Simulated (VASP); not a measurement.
# BaTiO3: structure and properties in VASP, part 2 of 7

Aim: relax BaTiO3 with r2SCAN, compute its properties on that cell and hold them against experiment. Left out of this account: 1 further run (core levels: core levels are not valid at this level). The start is a cell from a database of measured crystal structures.

VASP 6.6.1, plane waves and PAW; the level of theory is named at each step.

So far, gap on the k-mesh (eV): step 2 (relaxing cell and atoms (r2SCAN)) 2.37. The relaxed cell has a = 3.987, c = 4.119 Å (conventional setting).

## (3) Second relaxation

Level of this step: r2SCAN; plane waves and PAW (Ba_sv, Ti_sv, O) (VASP).

A relaxation keeps the plane waves of the cell it began with, so it is repeated from the new cell, on a basis made for it.

INCAR reads:

```
SYSTEM = BaTiO3
PREC = Accurate
ENCUT = 520
EDIFF = 1E-06
NELM = 100
ISMEAR = 0
SIGMA = 0.05
LREAL = .FALSE.
ALGO = Normal
METAGGA = R2SCAN
LASPH = .TRUE.
NBANDS = 26
LORBIT = 11
LWAVE = .FALSE.
LCHARG = .FALSE.
KPAR = 4
IBRION = 2
NSW = 60
ISIF = 3
EDIFFG = -0.01
```

POSCAR reads:

```
BaTiO3
1.0
    3.9873869246      0.0000000000      0.0000000000
    0.0000000000      3.9873869246      0.0000000000
    0.0000000000      0.0000000000      4.1187101708
Ba Ti O
1 1 3
Direct
    0.0000000000      0.0000000000      0.0066704939
    0.5000000000      0.5000000000      0.5251820461
    0.5000000000      0.5000000000      0.9706868149
    0.5000000000      0.0000000000      0.4872303225
    0.0000000000      0.5000000000      0.4872303225
```

KPOINTS reads:

```
Automatic mesh
0
Gamma
5 5 5
0 0 0
```

Potentials, in the order of the species: Ba_sv, Ti_sv and O (PBE family, release 64).

Run with:

```bash
$ mpirun -np 4 vasp_std
```

Log:

```text
[banner, memory and clock lines left out]
running    4 mpi-ranks, on    1 nodes
 distrk:  each k-point on    1 cores,    4 groups
 distr:  one band on    1 cores,    1 groups

 POSCAR found type information on POSCAR BaTiO
 POSCAR found :  3 types and       5 ions
 [... a notice as in an earlier step ...]

 LDA part: xc-table for (None), standard interpolation
 POSCAR, INCAR and KPOINTS ok, starting setup
 FFT: planning ... GRIDC
 FFT: planning ... GRID_SOFT
 FFT: planning ... GRID
 WAVECAR not read
 entering main loop
       N       E                     dE             d eps       ncg     rms          rms(c)
DAV:   1     0.426619632619E+03    0.42662E+03   -0.21526E+04   936   0.170E+03
DAV:   2    -0.492106426366E+02   -0.47583E+03   -0.46026E+03  1124   0.475E+02
DAV:   3    -0.947031501222E+02   -0.45493E+02   -0.45271E+02  1350   0.145E+02
DAV:   4    -0.969633014941E+02   -0.22602E+01   -0.22558E+01  1374   0.278E+01
DAV:   5    -0.970561434286E+02   -0.92842E-01   -0.92817E-01  1342   0.411E+00    0.231E+01
DAV:   6    -0.735575555327E+02    0.23499E+02   -0.44233E+01  1384   0.744E+01    0.662E+00
DAV:   7    -0.742159248976E+02   -0.65837E+00   -0.49816E+00  1216   0.142E+01    0.508E+00
DAV:   8    -0.742348493144E+02   -0.18924E-01   -0.40366E-01  1222   0.532E+00    0.189E+00
DAV:   9    -0.742665133064E+02   -0.31664E-01   -0.12298E-01  1194   0.264E+00    0.654E-01
DAV:  10    -0.742719726747E+02   -0.54594E-02   -0.10197E-01  1044   0.175E+00    0.766E-01
DAV:  11    -0.742650857007E+02    0.68870E-02   -0.46134E-02  1308   0.198E+00    0.212E-01
DAV:  12    -0.742644035206E+02    0.68218E-03   -0.20340E-03  1186   0.409E-01    0.793E-02
DAV:  13    -0.742643951502E+02    0.83704E-05   -0.12970E-04  1328   0.865E-02    0.735E-02
DAV:  14    -0.742643347585E+02    0.60392E-04   -0.33230E-04  1280   0.193E-01    0.187E-02
DAV:  15    -0.742643284830E+02    0.62755E-05   -0.34179E-05  1290   0.490E-02    0.450E-03
DAV:  16    -0.742643283463E+02    0.13674E-06   -0.36030E-06  1196   0.124E-02
   1 F= -.74264328E+02 E0= -.74264328E+02  d E =-.742643E+02
 curvature:   0.00 expect dE= 0.000E+00 dE for cont linesearch  0.000E+00
 trial: gam= 0.00000 g(F)=  0.435E-05 g(S)=  0.176E-04 ort = 0.000E+00 (trialstep = 0.100E+01)
 search vector abs. value=  0.220E-04
 reached required accuracy - stopping structural energy minimisation
```

It took 33 s on 4 MPI ranks of Intel Xeon Platinum 8488C (Sapphire Rapids), shared host; peak memory 0.76 GiB; 2.1 min of CPU time.

Parts of OUTCAR (step 3):

```text
  LATTYP: Found a simple tetragonal cell.
 ALAT       =     3.9873869246
 C/A-ratio  =     1.0329346634

The static configuration has the point symmetry C_4v.

 Found     18 irreducible k-points:

   dimension x,y,z NGX =    30 NGY =   30 NGZ =   32
   dimension x,y,z NGXF=    60 NGYF=   60 NGZF=   64

   ENCUT  =  520.0 eV  38.22 Ry    6.18 a.u.   7.41  7.41  7.66*2*pi/ulx,y,z

   NELECT =      40.0000    total number of electrons

 E-fermi :   3.6868

 k-point     1 :       0.0000    0.0000    0.0000
  band No.  band energies     occupation
    ...
     16       1.9695      2.00000
     17       2.2327      2.00000
     18       2.8267      2.00000
     19       3.0299      2.00000
     20       3.0299      2.00000
     21       5.6975      0.00000
     22       6.1326      0.00000
     23       6.1326      0.00000
     24       7.8044      0.00000
     25       7.9727      0.00000
    ...

 k-point     2 :       0.2000    0.0000    0.0000
  band No.  band energies     occupation
    ...
     16       1.7307      2.00000
     17       2.0412      2.00000
     18       2.3593      2.00000
     19       2.6756      2.00000
     20       2.7797      2.00000
     21       6.1419      0.00000
     22       6.3730      0.00000
     23       6.4294      0.00000
     24       7.9272      0.00000
     25       8.7218      0.00000
    ...

  Total        0.0234378      0.0234378      0.0269394      0.0000000      0.0000000      0.0000000
  in kB        0.5734427      0.5734427      0.6591140      0.0000000      0.0000000      0.0000000
  external PRESSURE =       0.6019998 kB  Pullay stress =       0.0000000 kB

  energy-cutoff  :      520.00
  volume of cell :       65.48
      direct lattice vectors                 reciprocal lattice vectors
     3.987386925  0.000000000  0.000000000     0.250790811  0.000000000  0.000000000
     0.000000000  3.987386925  0.000000000     0.000000000  0.250790811  0.000000000
     0.000000000  0.000000000  4.118710171     0.000000000  0.000000000  0.242794457

 POSITION                                       TOTAL-FORCE (eV/Angst)
 -----------------------------------------------------------------------------------
      0.00000      0.00000      0.02747         0.000000     -0.000000      0.008210
      1.99369      1.99369      2.16307         0.000000     -0.000000     -0.002937
      1.99369      1.99369      3.99798         0.000000      0.000000     -0.003570
      1.99369      0.00000      2.00676         0.000000     -0.000000     -0.000851
      0.00000      1.99369      2.00676         0.000000     -0.000000     -0.000851
 -----------------------------------------------------------------------------------
    total drift:                                0.000000      0.000000      0.013702

  FREE ENERGIE OF THE ION-ELECTRON SYSTEM (eV)
  ---------------------------------------------------
  free  energy   TOTEN  =       -74.2643283463 eV

  energy  without entropy=      -74.2643283463  energy(sigma->0) =      -74.26432835

 total charge
# of ion       s       p       d       tot
------------------------------------------
    1        2.017   5.666   0.293   7.975
    2        2.213   6.267   1.687  10.167
    3        1.573   3.492   0.000   5.065
    4        1.567   3.496   0.000   5.063
    5        1.567   3.496   0.000   5.063
--------------------------------------------------
tot          8.936  22.417   1.980  33.332

[... 4 parts as in an earlier step ...]

[... 6 further parts left out ...]
```

CONTCAR:

```
BaTiO3
   1.00000000000000
     3.9873869246000000    0.0000000000000000    0.0000000000000000
     0.0000000000000000    3.9873869246000000    0.0000000000000000
     0.0000000000000000    0.0000000000000000    4.1187101708000000
  Ba              Ti              O
     1     1     3
Direct
     0.0000000000000000    0.0000000000000000    0.0066704939000033
     0.5000000000000000    0.5000000000000000    0.5251820460999994
     0.5000000000000000    0.5000000000000000    0.9706868148999988
     0.5000000000000000    0.0000000000000000    0.4872303224999968
     0.0000000000000000    0.5000000000000000    0.4872303224999968
```

Little changed from the start: no atom moved by 0.005 Å and no cell edge by 0.1 %.

This step gave:

* free energy (TOTEN): -74.2643 eV
* pressure: 0.06020 GPa
* SCF cycles over all ionic steps: 16
* gap on the k-mesh: 2.370 eV
* least direct gap on the k-mesh: 2.668 eV

It ends with a largest force of 0.008 eV/Å and a pressure of 0.06 GPa. The volume moved by under 0.01 %: the run met its threshold at the first step.

## (4) Density, ELF and potential (r2SCAN)

A single point on the relaxed cell gives a clean self-consistent state, with density, ELF and potential written out.

Changes to INCAR since step 3:

```diff
@@ -14,7 +14,5 @@
 LWAVE = .FALSE.
-LCHARG = .FALSE.
-KPAR = 4
-IBRION = 2
-NSW = 60
-ISIF = 3
-EDIFFG = -0.01
+LCHARG = .TRUE.
+ISIF = 2
+LELF = .TRUE.
+LVHAR = .TRUE.
```

POSCAR is that of step 3.

KPOINTS is that of step 3.

Run with:

```bash
$ mpirun -np 4 vasp_std
```

Log:

```text
[banner, memory and clock lines left out]
running    4 mpi-ranks, on    1 nodes
 distrk:  each k-point on    4 cores,    1 groups
 distr:  one band on    1 cores,    4 groups

 POSCAR found type information on POSCAR BaTiO
 POSCAR found :  3 types and       5 ions
 [... a notice as in an earlier step ...]

 LDA part: xc-table for (None), standard interpolation
|                                                                             |
|           W    W    AA    RRRRR   N    N  II  N    N   GGGG   !!!           |
|           W    W   A  A   R    R  NN   N  II  NN   N  G    G  !!!           |
|           W    W  A    A  R    R  N N  N  II  N N  N  G       !!!           |
|           W WW W  AAAAAA  RRRRR   N  N N  II  N  N N  G  GGG   !            |
|           WW  WW  A    A  R   R   N   NN  II  N   NN  G    G                |
|           W    W  A    A  R    R  N    N  II  N    N   GGGG   !!!           |
|                                                                             |
|     The number of bands has been changed from the values supplied in        |
|     The orbitals not found in the WAVECAR file will be initialized with     |
|     random numbers, which is usually adequate. For correlated               |
|     calculations, however, you should redo the groundstate calculation.     |
|     I found NBANDS = 26. Now, NBANDS = 28.                                  |
|                                                                             |

 POSCAR, INCAR and KPOINTS ok, starting setup
 FFT: planning ... GRIDC
 FFT: planning ... GRID_SOFT
 FFT: planning ... GRID
 WAVECAR not read
 entering main loop
       N       E                     dE             d eps       ncg     rms          rms(c)
DAV:   1     0.403737421421E+03    0.40374E+03   -0.21270E+04  1008   0.158E+03
DAV:   2    -0.495628726819E+02   -0.45330E+03   -0.43236E+03  1156   0.442E+02
DAV:   3    -0.947687254443E+02   -0.45206E+02   -0.44796E+02  1436   0.136E+02
DAV:   4    -0.969844461738E+02   -0.22157E+01   -0.22096E+01  1484   0.255E+01
DAV:   5    -0.970562618223E+02   -0.71816E-01   -0.71806E-01  1380   0.366E+00    0.231E+01
DAV:   6    -0.735612141272E+02    0.23495E+02   -0.37698E+01  1396   0.691E+01    0.646E+00
DAV:   7    -0.742212202249E+02   -0.66001E+00   -0.49593E+00  1224   0.137E+01    0.524E+00
DAV:   8    -0.742333376738E+02   -0.12117E-01   -0.34135E-01  1300   0.481E+00    0.217E+00
DAV:   9    -0.742677794173E+02   -0.34442E-01   -0.13343E-01  1224   0.273E+00    0.655E-01
DAV:  10    -0.742709340753E+02   -0.31547E-02   -0.88197E-02  1188   0.160E+00    0.763E-01
DAV:  11    -0.742650896499E+02    0.58444E-02   -0.12927E-02  1288   0.106E+00    0.273E-01
DAV:  12    -0.742643794318E+02    0.71022E-03   -0.30667E-03  1396   0.496E-01    0.560E-02
DAV:  13    -0.742643418012E+02    0.37631E-04   -0.54102E-04  1152   0.151E-01    0.277E-02
DAV:  14    -0.742643391193E+02    0.26819E-05   -0.19289E-04  1332   0.131E-01    0.370E-02
DAV:  15    -0.742643306231E+02    0.84962E-05   -0.24147E-05  1252   0.451E-02    0.140E-02
DAV:  16    -0.742643283299E+02    0.22932E-05   -0.13119E-05  1372   0.278E-02    0.459E-03
DAV:  17    -0.742643279881E+02    0.34187E-06   -0.12478E-06   680   0.843E-03
   1 F= -.74264328E+02 E0= -.74264328E+02  d E =-.528068E-19
```

Run time: 26 s. Hardware: 4 MPI ranks; peak memory 0.54 GiB; 99 s of CPU time.

Parts of OUTCAR (step 4):

```text
The static configuration has the point symmetry C_4v.

 Found     18 irreducible k-points:

   k-points           NKPTS =     18   k-points in BZ     NKDIM =     18   number of bands    NBANDS=     28

   NELECT =      40.0000    total number of electrons

 E-fermi :   3.6384

 k-point     1 :       0.0000    0.0000    0.0000
  band No.  band energies     occupation
    ...
     16       1.9701      2.00000
     17       2.2333      2.00000
     18       2.8273      2.00000
     19       3.0305      2.00000
     20       3.0305      2.00000
     21       5.6972      0.00000
     22       6.1324      0.00000
     23       6.1324      0.00000
     24       7.8040      0.00000
     25       7.9724      0.00000
    ...

 k-point     2 :       0.2000    0.0000    0.0000
  band No.  band energies     occupation
    ...
     16       1.7312      2.00000
     17       2.0418      2.00000
     18       2.3598      2.00000
     19       2.6762      2.00000
     20       2.7803      2.00000
     21       6.1417      0.00000
     22       6.3728      0.00000
     23       6.4291      0.00000
     24       7.9269      0.00000
     25       8.7216      0.00000
    ...

  Total        0.0170344      0.0170344      0.0204571      0.0000000      0.0000000      0.0000000
  in kB        0.4167729      0.4167729      0.5005138      0.0000000      0.0000000      0.0000000
  external PRESSURE =       0.4446865 kB  Pullay stress =       0.0000000 kB

 POSITION                                       TOTAL-FORCE (eV/Angst)
 -----------------------------------------------------------------------------------
      0.00000      0.00000      0.02747         0.000000      0.000000      0.008190
      1.99369      1.99369      2.16307        -0.000000     -0.000000     -0.002215
      1.99369      1.99369      3.99798        -0.000000      0.000000     -0.004284
      1.99369      0.00000      2.00676        -0.000000      0.000000     -0.000846
      0.00000      1.99369      2.00676        -0.000000      0.000000     -0.000846
 -----------------------------------------------------------------------------------
    total drift:                                0.000000      0.000000      0.012985

  FREE ENERGIE OF THE ION-ELECTRON SYSTEM (eV)
  ---------------------------------------------------
  free  energy   TOTEN  =       -74.2643279881 eV

  energy  without entropy=      -74.2643279881  energy(sigma->0) =      -74.26432799

[... 8 parts as in an earlier step ...]

[... 5 further parts left out ...]
```

Numbers from this step:

```
SCF cycles                     : 17
bands                          : 28
Fermi energy                   : 3.638 eV
pressure                       : 0.04447 GPa
gap on the k-mesh              : 2.369 eV
least direct gap on the k-mesh : 2.667 eV
```

Valence electrons inside each PAW sphere by angular momentum. Sphere charges, by row:

```csv
atom,s (e),p (e),d (e),tot (e)
Ba1,2.017,5.666,0.293,7.975
Ti2,2.213,6.267,1.687,10.17
O3,1.573,3.492,0,5.065
O4,1.567,3.496,0,5.063
O5,1.567,3.496,0,5.063
```

Electrostatic potential energy in the ac plane at fractional y = 0.500, with atoms of Ti and O within 0.2 Å of it. With pseudopotentials it is smooth inside the atoms' cores, unlike the true potential.

Ten even steps from '_' (-59 eV) to '@' (5 eV), each cell a mean:
```
@@@@@@@@@@++......##@@@@@@@@
@@@@@@@@@@##--::==%%@@@@@@@@
@@@@@@@@@@@@%%##%%@@@@@@@@@@
@@@@@@@@@@##**++**%%@@@@@@@@
%%%%@@@@##==....::++%%@@@@%%
::==%%%%++..______--##%%##==
::..**%%++..______::**%%==..
..::##%%**::______--##%%++..
==**@@@@%%++----==**%%@@%%++
@@@@@@@@@@%%##**##%%@@@@@@@@
@@@@@@@@@@@@@@@@@@@@@@@@@@@@
@@@@@@@@@@@@@@@@@@@@@@@@@@@@
@@@@@@@@@@%%==--++@@@@@@@@@@
@@@@@@@@@@++....::##@@@@@@@@
```
Columns run along a (4.0 Å; values clipped at the 3rd and 97th percentile), rows up along c (4.1 Å). Atoms in or near the plane, at fractional coordinates: Ti at (0.50, 0.53), O at (0.50, 0.97), O at (0.00, 0.49).

Valence density in the ac plane at fractional y = 0.500, with atoms of Ti and O within 0.2 Å of it. It is the smooth field of the valence electrons, not physical close to the nuclei.

Ten even steps from '0' (0 e/Å³) to '9' (14 e/Å³), each cell a mean:
```
00000145310000
00000123200000
00000001000000
00000000000000
10000123200000
32000267510012
53100379620024
53100256410014
21000011100001
00000000000000
00000000000000
00000000000000
00000022100000
00000135310000
```
Columns run along a (4.0 Å), rows up along c (4.1 Å). Atoms in or near the plane, at fractional coordinates: Ti at (0.50, 0.53), O at (0.50, 0.97), O at (0.00, 0.49).

ELF in the ac plane at fractional y = 0.500, with atoms of Ti and O within 0.2 Å of it. It is the smooth field of the valence electrons, not physical close to the nuclei.

Ten even steps from '_' (0.01) to '@' (0.97), each cell a mean:
```
____..==##%%**==##%%##--____
______--**%%####%%%%**::____
::..__..--++******++::____..
++++::__....::::::..__..--++
%%%%**::..--++**==::__--##%%
##%%##--::++%%@@%%==..==%%%%
==**%%==::**@@@@@@++::++%%**
++##%%==::++%%@@##--::++%%**
%%%%##==..::==++--....++%%%%
%%##**::____......____--**##
====::__..::----::..____::==
..______--**######++::____..
______::**%%%%%%%%%%++..____
______==##%%**++##%%**--____
```
Columns run along a (4.0 Å), rows up along c (4.1 Å). Atoms in or near the plane, at fractional coordinates: Ti at (0.50, 0.53), O at (0.50, 0.97), O at (0.00, 0.49).

In this run the pressure is 0.04 GPa, small enough to go on.

[end of part 2 of 7]

[Lines on the potential files, build, host, timing and source positions are cut from VASP's logs without a mark.]

[Logs are printed without paths, hosts, clocks, repeated set-up lines and the standing remarks that a program may print on its own settings, such as how far it seeks lower states.]

[Hosts, paths, dates, database ids (printed as entryN), source tags and the programs' standing remarks are cut or masked in the printed files.]

[A measured line is paired with the nearest computed mode of its activity, which favours agreement.]

[In band tables of VASP the shares of atoms and orbitals are scaled to a sum of 1 inside the atoms' spheres.]
